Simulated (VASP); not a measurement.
Input:

```
CELL_PARAMETERS angstrom
      0.00000     3.23850     3.23850
      3.23850     0.00000     3.23850
      3.23850     3.23850     0.00000
ATOMIC_POSITIONS crystal
  Mg 0.25000 0.25000 0.25000
  Mg 0.75000 0.75000 0.75000
  Si 0.00000 0.00000 0.00000
```

These are PBE GGA, VASP's PBE PAW potentials (set 64) (plane waves; VASP 6.6.1) values and carry that method's errors. Run with EDIFF = 1E-4, 400 eV cut-off, 6×6×6 Γ-centred mesh, Gaussian smearing of 0.050 eV, potentials Mg Si.

Problem. Give the stress tensor in GPa (positive for a compressed cell).

Solution. 
```
-2.67   0.00   0.00
 0.00  -2.67   0.00
 0.00   0.00  -2.67
```
The pressure is its mean diagonal, -2.67 GPa.

The compound is Mg2Si in the antifluorite structure. The cell was not relaxed at this level. The run is one of a series of settings (EDIFF = 1E-4 against the base run), some of them coarse on purpose.
